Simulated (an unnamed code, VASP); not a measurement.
# Ti2NF2 in two plane-wave programs, part 2 of 3

Wanted: the spread between two codes on one cell, functional and k mesh. The cell is taken from a series of runs on this material, whose earlier steps may have relaxed, scaled, displaced or heated it; both programs get it as it stands.

VASP 6.6.1 and the unnamed code.

So far: The starting structure; the unnamed code: zone-centre phonons, PBE.

### 3. VASP: zone-centre phonons, PBE

Level of this step: PBE, no spin polarisation; plane waves and PAW (N, Ti_sv, F) (VASP).

The same cell, functional, mesh and smearing now go to VASP, with its own data sets.

Lines of VASP's logs that name or quote its potential files are left out.

Contents of INCAR:

```
SYSTEM = Ti2NF2
PREC = Accurate
ENCUT = 600
EDIFF = 1E-08
NELM = 120
ISMEAR = 1
SIGMA = 0.2
LREAL = .FALSE.
ALGO = Normal
GGA = PE
NBANDS = 27
LASPH = .TRUE.
LORBIT = 11
LWAVE = .FALSE.
LCHARG = .FALSE.
ISIF = 2
IBRION = 8
GGA_COMPAT = .FALSE.
NELMDL = -8
KPAR = 2
```

Contents of POSCAR:

```
Ti2NF2
1.0
    3.0602593550      0.0000000000      0.0000000000
   -1.5301296775      2.6502623436      0.0000000000
    0.0000000000      0.0000000000     33.2000000000
N Ti F
1 2 2
Direct
    0.0000000000      0.0000000000      0.3012048193
    0.3333333333      0.6666666667      0.3333194062
    0.6666666667      0.3333333333      0.2690902323
    0.6666666667      0.3333333333      0.3709108709
    0.3333333333      0.6666666667      0.2314987677
```

Contents of KPOINTS:

```
Automatic mesh
0
Gamma
18 18 1
0 0 0
```

The projector-augmented-wave data sets are N, Ti_sv and F (PBE family, release 64).

Launch:

```bash
mpirun -np 2 vasp_std
```

The program printed:

```text
[banner, memory and clock lines left out]
running    2 mpi-ranks, on    1 nodes
 distrk:  each k-point on    1 cores,    2 groups
 distr:  one band on    1 cores,    1 groups

 POSCAR found type information on POSCAR N TiF
 POSCAR found :  3 types and       5 ions
 LDA part: xc-table for (Slater+PW92), standard interpolation
 POSCAR, INCAR and KPOINTS ok, starting setup
 FFT: planning ... GRIDC
 FFT: planning ... GRID_SOFT
 FFT: planning ... GRID
 WAVECAR not read
 entering main loop
       N       E                     dE             d eps       ncg     rms          rms(c)
DAV:   1     0.548236301976E+03    0.54824E+03   -0.22679E+04  2366   0.151E+03
DAV:   2     0.369323625733E+02   -0.51130E+03   -0.50258E+03  2525   0.428E+02
DAV:   3    -0.419041533149E+02   -0.78837E+02   -0.78332E+02  2839   0.173E+02
DAV:   4    -0.481106939706E+02   -0.62065E+01   -0.61935E+01  3360   0.466E+01
DAV:   5    -0.485792363675E+02   -0.46854E+00   -0.46848E+00  2939   0.825E+00
DAV:   6    -0.485928498040E+02   -0.13613E-01   -0.13613E-01  3233   0.183E+00
DAV:   7    -0.485934285860E+02   -0.57878E-03   -0.57878E-03  2931   0.267E-01
DAV:   8    -0.485934360903E+02   -0.75043E-05   -0.75037E-05  3276   0.406E-02    0.231E+01
DAV:   9    -0.401449712806E+02    0.84485E+01   -0.57269E+01  2722   0.659E+01    0.751E+00
DAV:  10    -0.401309901349E+02    0.13981E-01   -0.49117E+00  2843   0.171E+01    0.503E+00
DAV:  11    -0.401097551719E+02    0.21235E-01   -0.76567E-01  2355   0.501E+00    0.122E+00
DAV:  12    -0.400793787932E+02    0.30376E-01   -0.32223E-01  2865   0.291E+00    0.714E-01
DAV:  13    -0.400757899966E+02    0.35888E-02   -0.19358E-02  2582   0.135E+00    0.367E-01
DAV:  14    -0.400730508132E+02    0.27392E-02   -0.69701E-03  2373   0.491E-01    0.753E-02
[...]
DAV:  26    -0.400733953958E+02   -0.11610E-05   -0.12142E-08  1837   0.540E-04    0.161E-04
DAV:  27    -0.400733958363E+02   -0.44049E-06   -0.10852E-08  1639   0.713E-04    0.134E-04
DAV:  28    -0.400733959584E+02   -0.12208E-06   -0.14762E-09  1463   0.332E-04    0.605E-05
DAV:  29    -0.400733960351E+02   -0.76644E-07   -0.77242E-10  1391   0.220E-04    0.513E-05
DAV:  30    -0.400733960577E+02   -0.22625E-07    0.12196E-10  1141   0.108E-04    0.262E-05
DAV:  31    -0.400733960721E+02   -0.14458E-07    0.22109E-10  1113   0.797E-05    0.825E-06
DAV:  32    -0.400733960824E+02   -0.10302E-07    0.26173E-10  1107   0.530E-05    0.616E-06
DAV:  33    -0.400733960892E+02   -0.67239E-08    0.26126E-10  1107   0.299E-05
   1 F= -.40073396E+02 E0= -.40073064E+02  d E =-.995906E-03
 Linear response reoptimize wavefunctions to high precision
DAV:   1    -0.400733960910E+02   -0.17826E-08    0.28610E-10  1195   0.240E-05
DAV:   2    -0.400733960909E+02    0.36380E-10    0.28799E-10  1136   0.119E-05
 Linear response DOF=           6
 Linear response progress:
  Degree of freedom:   1/  6
       N       E                     dE             d eps       ncg     rms          rms(c)
RMM:   1    -0.238782868738E+00   -0.23878E+00    0.74790E-02 11410   0.240E+00
RMM:   2    -0.227969596166E+00    0.10813E-01   -0.22832E-02  9508   0.718E-01    0.200E-01
RMM:   3    -0.229959683420E+00   -0.19901E-02   -0.75047E-03 11265   0.287E-01    0.111E-01
RMM:   4    -0.231583952264E+00   -0.16243E-02   -0.21824E-03 11478   0.165E-01    0.323E-02
RMM:   5    -0.231908464190E+00   -0.32451E-03   -0.50125E-04 12162   0.705E-02    0.101E-02
RMM:   6    -0.231953435827E+00   -0.44972E-04   -0.12117E-04 12184   0.345E-02    0.329E-03
RMM:   7    -0.231938250119E+00    0.15186E-04   -0.39486E-05 12491   0.184E-02    0.161E-03
RMM:   8    -0.231955714268E+00   -0.17464E-04   -0.26385E-05 11955   0.108E-02    0.859E-04
RMM:   9    -0.231952164326E+00    0.35499E-05   -0.16375E-05 12563   0.663E-03    0.430E-04
RMM:  10    -0.231952947802E+00   -0.78348E-06   -0.10471E-05 12559   0.405E-03    0.383E-04
[...]
RMM:  24    -0.680737577400E+00    0.25661E-06   -0.47924E-07 20653   0.219E-04    0.445E-05
RMM:  25    -0.680737851830E+00   -0.27443E-06   -0.16875E-07 20242   0.213E-04    0.248E-05
RMM:  26    -0.680737880136E+00   -0.28306E-07   -0.41499E-07 20702   0.198E-04    0.114E-05
RMM:  27    -0.680737789953E+00    0.90183E-07   -0.96949E-08 21791   0.173E-04    0.770E-06
RMM:  28    -0.680737753789E+00    0.36164E-07    0.22973E-08 21351   0.160E-04    0.866E-06
RMM:  29    -0.680737834965E+00   -0.81176E-07   -0.17922E-07 20139   0.151E-04    0.108E-05
RMM:  30    -0.680737837618E+00   -0.26529E-08   -0.18335E-07 22542   0.141E-04    0.909E-06
RMM:  31    -0.680737856514E+00   -0.18897E-07   -0.15282E-07 20403   0.133E-04    0.764E-06
RMM:  32    -0.680737860359E+00   -0.38444E-08   -0.11590E-07 20585   0.127E-04    0.763E-06
RMM:  33    -0.680737860913E+00   -0.55442E-09   -0.11507E-07 19451   0.122E-04    0.674E-06
RMM:  34    -0.680737895620E+00   -0.34707E-07   -0.27554E-07 20873   0.120E-04    0.738E-06
 first order change of Fermi-energy  -0.13415E-03
 force on displaced ion       2 direction 1 : -12.095   0.003  -0.000
 Linear response progress:
  Degree of freedom:   4/  6
       N       E                     dE             d eps       ncg     rms          rms(c)
RMM:   1    -0.931062410219E+00   -0.93106E+00   -0.22497E+00  2025   0.108E+02
[...]
RMM:   5    -0.899890304065E+00    0.14287E-02   -0.28403E-03  3951   0.376E-01    0.508E-02
RMM:   6    -0.900503563714E+00   -0.61326E-03   -0.89388E-04  4906   0.185E-01    0.237E-02
RMM:   7    -0.901041914093E+00   -0.53835E-03   -0.34421E-04  4978   0.106E-01    0.106E-02
RMM:   8    -0.901242959590E+00   -0.20105E-03    0.56234E-05  5105   0.575E-02    0.637E-03
RMM:   9    -0.901376717374E+00   -0.13376E-03    0.82791E-05  4897   0.363E-02    0.338E-03
RMM:  10    -0.901369083862E+00    0.76335E-05    0.15058E-05  5003   0.227E-02    0.142E-03
RMM:  11    -0.901358595127E+00    0.10489E-04    0.99193E-06  5044   0.147E-02    0.797E-04
RMM:  12    -0.901329458651E+00    0.29136E-04    0.48744E-06  4975   0.994E-03    0.612E-04
RMM:  13    -0.901327503215E+00    0.19554E-05    0.78497E-07  5080   0.670E-03    0.486E-04
RMM:  14    -0.901325881141E+00    0.16221E-05    0.13855E-06  4911   0.490E-03    0.286E-04
[...]
RMM:  26    -0.901317782903E+00   -0.24561E-07   -0.92314E-07  5214   0.377E-04    0.195E-05
RMM:  27    -0.901317773584E+00    0.93186E-08   -0.43148E-07  4776   0.342E-04    0.243E-05
RMM:  28    -0.901317743888E+00    0.29696E-07   -0.41306E-07  4818   0.308E-04    0.308E-05
RMM:  29    -0.901317697833E+00    0.46055E-07   -0.39506E-07  4826   0.282E-04    0.386E-05
RMM:  30    -0.901317669050E+00    0.28783E-07   -0.35196E-07  5089   0.260E-04    0.447E-05
RMM:  31    -0.901317675662E+00   -0.66126E-08   -0.32874E-07  5062   0.240E-04    0.470E-05
RMM:  32    -0.901317665974E+00    0.96885E-08   -0.29931E-07  4867   0.225E-04    0.502E-05
RMM:  33    -0.901317661952E+00    0.40219E-08   -0.36417E-07  4873   0.210E-04    0.527E-05
 first order change of Fermi-energy   0.48380E+01
 force on displaced ion       2 direction 3 :   0.000   0.000 -22.877
 Linear response progress:
  Degree of freedom:   5/  6
       N       E                     dE             d eps       ncg     rms          rms(c)
RMM:   1    -0.536516433002E+00   -0.53652E+00    0.48063E-01 18449   0.359E+00
RMM:   2    -0.520724241345E+00    0.15792E-01   -0.18583E-02 15458   0.784E-01    0.107E-01
RMM:   3    -0.522674191722E+00   -0.19500E-02   -0.29173E-03 19391   0.229E-01    0.614E-02
RMM:   4    -0.524034307212E+00   -0.13601E-02   -0.10400E-03 20291   0.113E-01    0.242E-02
RMM:   5    -0.524578144499E+00   -0.54384E-03   -0.26705E-04 21151   0.579E-02    0.573E-03
RMM:   6    -0.524519502248E+00    0.58642E-04   -0.73771E-05 20979   0.291E-02    0.783E-03
RMM:   7    -0.524510236324E+00    0.92659E-05   -0.22284E-05 20830   0.172E-02    0.198E-03
RMM:   8    -0.524520033233E+00   -0.97969E-05   -0.10665E-05 22595   0.983E-03    0.110E-03
RMM:   9    -0.524525039362E+00   -0.50061E-05   -0.52731E-06 21919   0.580E-03    0.410E-04
RMM:  10    -0.524525155794E+00   -0.11643E-06   -0.29026E-06 23085   0.368E-03    0.228E-04
RMM:  11    -0.524525138083E+00    0.17711E-07   -0.20337E-06 23061   0.237E-03    0.213E-04
RMM:  12    -0.524525419846E+00   -0.28176E-06   -0.12672E-06 22316   0.166E-03    0.918E-05
RMM:  13    -0.524525294208E+00    0.12564E-06   -0.12101E-06 23020   0.119E-03    0.749E-05
RMM:  14    -0.524525446417E+00   -0.15221E-06   -0.84172E-07 22612   0.862E-04    0.522E-05
[...]
RMM:  23    -0.524525773317E+00   -0.82404E-08   -0.22520E-07 20342   0.246E-04    0.136E-05
RMM:  24    -0.524525778660E+00   -0.53432E-08   -0.19601E-07 23311   0.215E-04    0.812E-06
RMM:  25    -0.524525781798E+00   -0.31373E-08   -0.17666E-07 22449   0.199E-04    0.656E-06
RMM:  26    -0.524525787004E+00   -0.52060E-08   -0.16661E-07 19953   0.191E-04    0.145E-05
RMM:  27    -0.524525790478E+00   -0.34745E-08   -0.15035E-07 22311   0.179E-04    0.192E-05
RMM:  28    -0.524525796295E+00   -0.58172E-08   -0.11945E-07 22109   0.168E-04    0.239E-05
RMM:  29    -0.524525799565E+00   -0.32702E-08   -0.10797E-07 18860   0.160E-04    0.270E-05
RMM:  30    -0.524525801271E+00   -0.17059E-08   -0.94893E-08 18545   0.154E-04    0.292E-05
 first order change of Fermi-energy   0.43212E-04
 force on displaced ion       4 direction 1 :  -3.796   0.001   0.001
 Linear response progress:
  Degree of freedom:   6/  6
       N       E                     dE             d eps       ncg     rms          rms(c)
RMM:   1    -0.588832074825E+00   -0.58883E+00    0.51329E-01  4187   0.365E+00
RMM:   2    -0.573108183709E+00    0.15724E-01   -0.18605E-02  3650   0.792E-01    0.164E-01
RMM:   3    -0.574567879830E+00   -0.14597E-02   -0.29922E-03  3988   0.262E-01    0.131E-01
RMM:   4    -0.575255919751E+00   -0.68804E-03   -0.16180E-03  3858   0.237E-01    0.182E-01
RMM:   5    -0.575262153189E+00   -0.62334E-05   -0.48749E-04  3719   0.142E-01    0.318E-02
RMM:   6    -0.575424210808E+00   -0.16206E-03   -0.25839E-04  4264   0.705E-02    0.113E-02
RMM:   7    -0.575250285384E+00    0.17393E-03   -0.92111E-05  4577   0.354E-02    0.624E-03
RMM:   8    -0.575188508992E+00    0.61776E-04   -0.23624E-05  4763   0.186E-02    0.553E-03
RMM:   9    -0.575097688543E+00    0.90820E-04   -0.14969E-05  4593   0.121E-02    0.271E-03
RMM:  10    -0.575064331781E+00    0.33357E-04   -0.13688E-05  4560   0.811E-03    0.129E-03
RMM:  11    -0.575038041919E+00    0.26290E-04   -0.68367E-06  4547   0.592E-03    0.691E-04
RMM:  12    -0.575017548961E+00    0.20493E-04   -0.45255E-06  4607   0.449E-03    0.383E-04
RMM:  13    -0.575007951429E+00    0.95975E-05   -0.34317E-06  4837   0.289E-03    0.253E-04
RMM:  14    -0.575003194064E+00    0.47574E-05    0.15136E-07  5018   0.186E-03    0.179E-04
RMM:  15    -0.575002444532E+00    0.74953E-06    0.98626E-07  4971   0.121E-03    0.120E-04
RMM:  16    -0.575002197095E+00    0.24744E-06   -0.15665E-06  4563   0.969E-04    0.673E-05
RMM:  17    -0.575001918843E+00    0.27825E-06    0.27520E-07  5023   0.698E-04    0.321E-05
RMM:  18    -0.575001472842E+00    0.44600E-06   -0.16542E-09  4804   0.521E-04    0.202E-05
RMM:  19    -0.575001265090E+00    0.20775E-06    0.62219E-08  4822   0.406E-04    0.181E-05
RMM:  20    -0.575001278815E+00   -0.13725E-07   -0.22392E-07  4551   0.338E-04    0.125E-05
RMM:  21    -0.575001303939E+00   -0.25124E-07    0.11896E-07  4695   0.287E-04    0.829E-06
RMM:  22    -0.575001291988E+00    0.11951E-07   -0.11565E-07  4801   0.244E-04    0.771E-06
RMM:  23    -0.575001292355E+00   -0.36758E-09   -0.38400E-08  4728   0.212E-04    0.502E-06
 first order change of Fermi-energy  -0.33809E+01
 force on displaced ion       4 direction 3 :  -0.000  -0.000 -11.400
 Linear response finished
```

Hardware: 2 MPI ranks of AMD EPYC 9R45 (Zen 5), shared host.

(Continued in part 3 of 3.)

[Lines on the potential files, build, host, timing and source positions are cut from VASP's logs without a mark.]

[Logs are printed without paths, hosts, clocks, repeated set-up lines and the standing remarks that a program may print on its own settings, such as how far it seeks lower states.]

[Hosts, paths, dates, database ids (printed as entryN), source tags and the programs' standing remarks are cut or masked in the printed files.]

[VASP runs that did not converge can be left out without a line of their own.]
